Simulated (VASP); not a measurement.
Computed with PBEsol GGA, VASP's PBE PAW potentials (set 64) (plane waves; VASP).

VASP ran on this input.

KPOINTS:
```
Automatic mesh
0
gamma
  4 4 4
0 0 0
```

File POSCAR:
```
K3Sb
4.2041770
  0.0000000000   0.9999999243   0.9999999243
  0.9999999243   0.0000000000   0.9999999243
  0.9999999243   0.9999999243   0.0000000000
K Sb
3 1
Cartesian
  0.9999999243   0.9999999243   0.9999999243
  1.4999998864   1.4999998864   1.4999998864
  0.4999999621   0.4999999621   0.4999999621
  0.9999999243   0.0000000000   0.9999999243
```

### INCAR
```
SYSTEM  =  K3Sb
PREC  =  Accurate; ENCUT  =  530; LREAL  =  .FALSE.
LASPH  =  .TRUE.
EDIFF  =  1E-7; NELM  =  100; ALGO  =  Normal
LMAXMIX  =  4
ISMEAR  =  0; SIGMA  =  0.05
GGA  =  PS
IBRION  =  6; NSW  =  1; ISIF  =  3
POTIM  =  0.015; NFREE  =  2
LWAVE  =  .FALSE.; LCHARG  =  .FALSE.
```

POTCAR, in this order: K_sv Sb (PBE.64 set). Program: vasp_std.

The resulting files:

File OSZICAR:
```
...
       N       E                     dE             d eps       ncg     rms          rms(c)
DAV:   1    -0.956570454593E+01   -0.57904E-01   -0.27486E+00  1032   0.114E+01    0.131E+00
DAV:   2    -0.952755771637E+01    0.38147E-01   -0.30020E-02  1140   0.127E+00    0.748E-01
DAV:   3    -0.950767037983E+01    0.19887E-01   -0.34550E-02  1116   0.135E+00    0.929E-02
DAV:   4    -0.950777635018E+01   -0.10597E-03   -0.83635E-04  1216   0.229E-01    0.500E-02
DAV:   5    -0.950779824645E+01   -0.21896E-04   -0.48232E-05  1372   0.489E-02    0.108E-02
DAV:   6    -0.950780010893E+01   -0.18625E-05   -0.32327E-06  1348   0.140E-02    0.491E-03
DAV:   7    -0.950780076368E+01   -0.65476E-06   -0.58578E-07  1056   0.529E-03    0.957E-04
DAV:   8    -0.950780075657E+01    0.71182E-08   -0.22706E-08   716   0.118E-03
  11 F= -.95078008E+01 E0= -.95078008E+01  d E =-.124651E-16
       N       E                     dE             d eps       ncg     rms          rms(c)
DAV:   1    -0.953749757660E+01   -0.29697E-01   -0.22291E+00  1020   0.101E+01    0.858E-01
DAV:   2    -0.951978249379E+01    0.17715E-01   -0.18339E-02  1144   0.102E+00    0.511E-01
DAV:   3    -0.950795355912E+01    0.11829E-01   -0.17673E-02  1120   0.100E+00    0.693E-02
DAV:   4    -0.950789310107E+01    0.60458E-04   -0.62235E-04  1220   0.209E-01    0.375E-02
DAV:   5    -0.950780630131E+01    0.86800E-04   -0.88938E-05  1160   0.701E-02    0.633E-03
DAV:   6    -0.950780178099E+01    0.45203E-05   -0.97740E-06  1448   0.225E-02    0.324E-03
DAV:   7    -0.950780078114E+01    0.99985E-06   -0.13698E-06  1148   0.768E-03    0.828E-04
DAV:   8    -0.950780084567E+01   -0.64523E-07   -0.12272E-07   808   0.228E-03
  12 F= -.95078008E+01 E0= -.95078008E+01  d E =-.124409E-16
       N       E                     dE             d eps       ncg     rms          rms(c)
DAV:   1    -0.956569664894E+01   -0.57896E-01   -0.27502E+00  1024   0.114E+01    0.131E+00
DAV:   2    -0.952755006795E+01    0.38147E-01   -0.30137E-02  1140   0.127E+00    0.748E-01
DAV:   3    -0.950766962898E+01    0.19880E-01   -0.34549E-02  1112   0.135E+00    0.937E-02
DAV:   4    -0.950777623604E+01   -0.10661E-03   -0.83459E-04  1212   0.229E-01    0.502E-02
DAV:   5    -0.950779821502E+01   -0.21979E-04   -0.47645E-05  1408   0.490E-02    0.105E-02
DAV:   6    -0.950780006385E+01   -0.18488E-05   -0.29597E-06  1328   0.134E-02    0.501E-03
DAV:   7    -0.950780077880E+01   -0.71495E-06   -0.61454E-07  1060   0.538E-03    0.102E-03
DAV:   8    -0.950780076255E+01    0.16250E-07   -0.28209E-08   716   0.136E-03
  13 F= -.95078008E+01 E0= -.95078008E+01  d E =-.124439E-16
       N       E                     dE             d eps       ncg     rms          rms(c)
DAV:   1    -0.951821129818E+01   -0.10411E-01   -0.15911E+00   524   0.851E+00    0.569E-01
DAV:   2    -0.951321336156E+01    0.49979E-02   -0.27924E-02   620   0.123E+00    0.351E-01
DAV:   3    -0.950917444211E+01    0.40389E-02   -0.67220E-03   616   0.630E-01    0.810E-02
DAV:   4    -0.950935835879E+01   -0.18392E-03   -0.88174E-04   632   0.238E-01    0.199E-02
DAV:   5    -0.950937353007E+01   -0.15171E-04   -0.64202E-05   644   0.656E-02    0.736E-03
DAV:   6    -0.950937358127E+01   -0.51195E-07   -0.16037E-05   744   0.220E-02    0.359E-03
DAV:   7    -0.950937174402E+01    0.18372E-05   -0.21214E-06   676   0.974E-03    0.111E-03
DAV:   8    -0.950937080335E+01    0.94067E-06   -0.18885E-07   508   0.286E-03    0.371E-04
DAV:   9    -0.950937005178E+01    0.75157E-06   -0.61431E-08   328   0.165E-03    0.185E-04
DAV:  10    -0.950936990080E+01    0.15098E-06   -0.17823E-08   332   0.910E-04    0.164E-04
DAV:  11    -0.950936995741E+01   -0.56611E-07   -0.60849E-09   312   0.538E-04
  14 F= -.95093700E+01 E0= -.95093700E+01  d E =-.800762E-18
       N       E                     dE             d eps       ncg     rms          rms(c)
DAV:   1    -0.950629159953E+01    0.30783E-02   -0.19699E+00   520   0.612E+00    0.158E-01
DAV:   2    -0.950921891838E+01   -0.29273E-02   -0.32942E-02   612   0.939E-01    0.469E-02
DAV:   3    -0.950937588615E+01   -0.15697E-03   -0.20906E-03   816   0.169E-01    0.305E-02
DAV:   4    -0.950937121139E+01    0.46748E-05   -0.27364E-05   644   0.312E-02    0.178E-02
DAV:   5    -0.950936962346E+01    0.15879E-05   -0.19341E-05   604   0.266E-02    0.378E-03
DAV:   6    -0.950937002531E+01   -0.40184E-06   -0.37230E-06   696   0.924E-03    0.178E-03
DAV:   7    -0.950937003449E+01   -0.91836E-08   -0.11479E-07   480   0.175E-03
  15 F= -.95093700E+01 E0= -.95093700E+01  d E =-.799528E-18
       N       E                     dE             d eps       ncg     rms          rms(c)
DAV:   1    -0.950685583940E+01    0.25142E-02   -0.11354E+00   720   0.666E+00    0.139E-01
DAV:   2    -0.950917920369E+01   -0.23234E-02   -0.25034E-02   804   0.127E+00    0.543E-02
DAV:   3    -0.950928236951E+01   -0.10317E-03   -0.12758E-03  1144   0.186E-01    0.407E-02
DAV:   4    -0.950927802310E+01    0.43464E-05   -0.13936E-05   848   0.312E-02    0.263E-02
DAV:   5    -0.950927627945E+01    0.17437E-05   -0.18834E-05   848   0.378E-02    0.482E-03
DAV:   6    -0.950927634790E+01   -0.68452E-07   -0.35454E-06  1024   0.132E-02    0.229E-03
DAV:   7    -0.950927633610E+01    0.11804E-07   -0.12029E-07   640   0.292E-03
  16 F= -.95092763E+01 E0= -.95092763E+01  d E =-.718508E-18
       N       E                     dE             d eps       ncg     rms          rms(c)
DAV:   1    -0.950652307963E+01    0.27533E-02   -0.17492E+00   720   0.723E+00    0.137E-01
DAV:   2    -0.950915349137E+01   -0.26304E-02   -0.28595E-02   760   0.114E+00    0.633E-02
DAV:   3    -0.950928336699E+01   -0.12988E-03   -0.16688E-03  1136   0.188E-01    0.509E-02
DAV:   4    -0.950927764827E+01    0.57187E-05   -0.23463E-05   848   0.366E-02    0.303E-02
DAV:   5    -0.950927641953E+01    0.12287E-05   -0.24553E-05   848   0.383E-02    0.551E-03
DAV:   6    -0.950927633584E+01    0.83692E-07   -0.54691E-06   884   0.171E-02    0.210E-03
DAV:   7    -0.950927635375E+01   -0.17904E-07   -0.17386E-07   756   0.312E-03
  17 F= -.95092764E+01 E0= -.95092764E+01  d E =-.718136E-18
       N       E                     dE             d eps       ncg     rms          rms(c)
DAV:   1    -0.950804924612E+01    0.12271E-02   -0.64068E-01   520   0.456E+00    0.784E-02
DAV:   2    -0.950927957740E+01   -0.12303E-02   -0.13257E-02   572   0.766E-01    0.365E-02
DAV:   3    -0.950930265441E+01   -0.23077E-04   -0.56856E-04   852   0.124E-01    0.225E-02
DAV:   4    -0.950929458844E+01    0.80660E-05   -0.46629E-05   588   0.395E-02    0.606E-03
DAV:   5    -0.950929731793E+01   -0.27295E-05   -0.74915E-06   720   0.131E-02    0.278E-03
DAV:   6    -0.950929816116E+01   -0.84323E-06   -0.13064E-06   612   0.731E-03    0.639E-04
DAV:   7    -0.950929833842E+01   -0.17726E-06   -0.12002E-07   464   0.185E-03    0.270E-04
DAV:   8    -0.950929845299E+01   -0.11456E-06   -0.86863E-09   320   0.724E-04    0.108E-04
DAV:   9    -0.950929849860E+01   -0.45619E-07   -0.33664E-09   320   0.413E-04
  18 F= -.95092985E+01 E0= -.95092985E+01  d E =-.619133E-18
       N       E                     dE             d eps       ncg     rms          rms(c)
DAV:   1    -0.950878789884E+01    0.51055E-03   -0.23591E-01   536   0.140E+00    0.127E-01
DAV:   2    -0.950943447443E+01   -0.64658E-03   -0.90205E-03   616   0.259E-01    0.684E-02
DAV:   3    -0.950930103760E+01    0.13344E-03   -0.41149E-04   608   0.933E-02    0.285E-02
DAV:   4    -0.950929772529E+01    0.33123E-05   -0.85923E-05   620   0.376E-02    0.940E-03
DAV:   5    -0.950929835743E+01   -0.63214E-06   -0.11081E-05   624   0.160E-02    0.172E-03
DAV:   6    -0.950929849923E+01   -0.14180E-06   -0.10458E-06   672   0.511E-03    0.822E-04
DAV:   7    -0.950929851748E+01   -0.18247E-07   -0.11663E-07   420   0.189E-03
  19 F= -.95092985E+01 E0= -.95092985E+01  d E =-.619385E-18
```

**OUTCAR**
```
------------------------ aborting loop because EDIFF is reached ----------------------------------------
  FORCE on cell =-STRESS in cart. coord.  units (eV):
  Direction    XX          YY          ZZ          XY          YZ          ZX
  --------------------------------------------------------------------------------------
  Total       -0.0666902     -0.0664209     -0.0664209      0.0000000      0.0000000      0.0000000
  in kB       -0.7189518     -0.7160484     -0.7160484      0.0000000      0.0000000      0.0000000
  external PRESSURE =      -0.7170162 kB  Pullay stress =       0.0000000 kB
  volume of cell :      148.62
      direct lattice vectors                 reciprocal lattice vectors
     0.000000000  4.204176682  4.204176682    -0.118929350  0.118929350  0.118929350
     4.204176682  0.000000000  4.204176682     0.118929350 -0.118929350  0.118929350
     4.204176682  4.204176682  0.000000000     0.118929350  0.118929350 -0.118929350
 POSITION                                       TOTAL-FORCE (eV/Angst)
 -----------------------------------------------------------------------------------
      4.20418      4.20418      4.20418         0.002604      0.000000      0.000000
      6.30627      6.30627      6.30627        -0.011539      0.000000      0.000000
      2.10209      2.10209      2.10209        -0.011539      0.000000      0.000000
     -0.01500      0.00000      0.00000         0.020474      0.000000      0.000000
 -----------------------------------------------------------------------------------
    total drift:                                0.000278     -0.000000     -0.000000
  FREE ENERGIE OF THE ION-ELECTRON SYSTEM (eV)
  ---------------------------------------------------
  free  energy   TOTEN  =        -9.5092985175 eV

  energy  without entropy=       -9.5092985175  energy(sigma->0) =       -9.50929852

   1 f  =    3.483202 THz    21.885605 2PiTHz  116.187117 cm-1    14.405360 meV
             X         Y         Z           dx          dy          dz
      4.204177  4.204177  4.204177    -0.000000    0.000000    0.000000
      6.306265  6.306265  6.306265     0.169892    0.346457   -0.592541
      2.102088  2.102088  2.102088    -0.169892   -0.346457    0.592541
      0.000000  0.000000  0.000000    -0.000000    0.000000    0.000000

   2 f  =    3.483202 THz    21.885605 2PiTHz  116.187117 cm-1    14.405360 meV
             X         Y         Z           dx          dy          dz
      4.204177  4.204177  4.204177    -0.000000    0.000000   -0.000000
      6.306265  6.306265  6.306265     0.508153    0.346872    0.348512
      2.102088  2.102088  2.102088    -0.508153   -0.346872   -0.348512
      0.000000  0.000000  0.000000    -0.000000    0.000000   -0.000000

   3 f  =    3.483202 THz    21.885605 2PiTHz  116.187117 cm-1    14.405360 meV
             X         Y         Z           dx          dy          dz
      4.204177  4.204177  4.204177     0.000000   -0.000000    0.000000
      6.306265  6.306265  6.306265     0.461430   -0.509556   -0.165636
      2.102088  2.102088  2.102088    -0.461430    0.509556    0.165636
      0.000000  0.000000  0.000000    -0.000000   -0.000000    0.000000

   4 f  =    3.448182 THz    21.665566 2PiTHz  115.018971 cm-1    14.260528 meV
             X         Y         Z           dx          dy          dz
      4.204177  4.204177  4.204177    -0.000000   -0.000000   -0.476766
      6.306265  6.306265  6.306265     0.000000    0.000000    0.564340
      2.102088  2.102088  2.102088     0.000000    0.000000    0.564340
      0.000000  0.000000  0.000000    -0.000000    0.000000   -0.368422

   5 f  =    3.448182 THz    21.665566 2PiTHz  115.018971 cm-1    14.260528 meV
             X         Y         Z           dx          dy          dz
      4.204177  4.204177  4.204177     0.066028    0.472172   -0.000000
      6.306265  6.306265  6.306265    -0.078156   -0.558902    0.000000
      2.102088  2.102088  2.102088    -0.078156   -0.558902   -0.000000
      0.000000  0.000000  0.000000     0.051023    0.364872   -0.000000

   6 f  =    3.448182 THz    21.665566 2PiTHz  115.018971 cm-1    14.260528 meV
             X         Y         Z           dx          dy          dz
      4.204177  4.204177  4.204177     0.472172   -0.066028   -0.000000
      6.306265  6.306265  6.306265    -0.558902    0.078156   -0.000000
      2.102088  2.102088  2.102088    -0.558902    0.078156    0.000000
      0.000000  0.000000  0.000000     0.364872   -0.051023   -0.000000

   7 f  =    1.793924 THz    11.271556 2PiTHz   59.838858 cm-1     7.419070 meV
             X         Y         Z           dx          dy          dz
      4.204177  4.204177  4.204177     0.070818    0.019982    0.777964
      6.306265  6.306265  6.306265     0.012360    0.003487    0.135774
      2.102088  2.102088  2.102088     0.012360    0.003487    0.135774
      0.000000  0.000000  0.000000    -0.053780   -0.015174   -0.590793

   8 f  =    1.793924 THz    11.271556 2PiTHz   59.838858 cm-1     7.419070 meV
             X         Y         Z           dx          dy          dz
      4.204177  4.204177  4.204177     0.483108    0.611300   -0.059679
      6.306265  6.306265  6.306265     0.084314    0.106687   -0.010415
      2.102088  2.102088  2.102088     0.084314    0.106687   -0.010415
      0.000000  0.000000  0.000000    -0.366876   -0.464226    0.045320

   9 f  =    1.793924 THz    11.271556 2PiTHz   59.838858 cm-1     7.419070 meV
             X         Y         Z           dx          dy          dz
      4.204177  4.204177  4.204177    -0.610110    0.486370    0.043046
      6.306265  6.306265  6.306265    -0.106479    0.084884    0.007513
      2.102088  2.102088  2.102088    -0.106479    0.084884    0.007513
      0.000000  0.000000  0.000000     0.463323   -0.369354   -0.032690

  10 f/i=    0.005655 THz     0.035534 2PiTHz    0.188642 cm-1     0.023389 meV
             X         Y         Z           dx          dy          dz
      4.204177  4.204177  4.204177     0.361742   -0.173344   -0.033854
      6.306265  6.306265  6.306265     0.362711   -0.173808   -0.033945
      2.102088  2.102088  2.102088     0.362711   -0.173808   -0.033945
      0.000000  0.000000  0.000000     0.643062   -0.308150   -0.060182

  11 f/i=    0.005655 THz     0.035534 2PiTHz    0.188642 cm-1     0.023389 meV
             X         Y         Z           dx          dy          dz
      4.204177  4.204177  4.204177    -0.031845    0.011884   -0.401119
      6.306265  6.306265  6.306265    -0.031930    0.011916   -0.402193
      2.102088  2.102088  2.102088    -0.031930    0.011916   -0.402193
      0.000000  0.000000  0.000000    -0.056609    0.021127   -0.713061

  12 f/i=    0.005655 THz     0.035534 2PiTHz    0.188642 cm-1     0.023389 meV
             X         Y         Z           dx          dy          dz
      4.204177  4.204177  4.204177     0.173724    0.363129   -0.003033
      6.306265  6.306265  6.306265     0.174189    0.364101   -0.003041
      2.102088  2.102088  2.102088     0.174189    0.364101   -0.003041
      0.000000  0.000000  0.000000     0.308826    0.645526   -0.005392

...
```
(Selected blocks of OUTCAR.)

The structure comes from a computed database's K3Sb entry (Fm-3m); how it stands against other phases isn't given here. It was relaxed first.
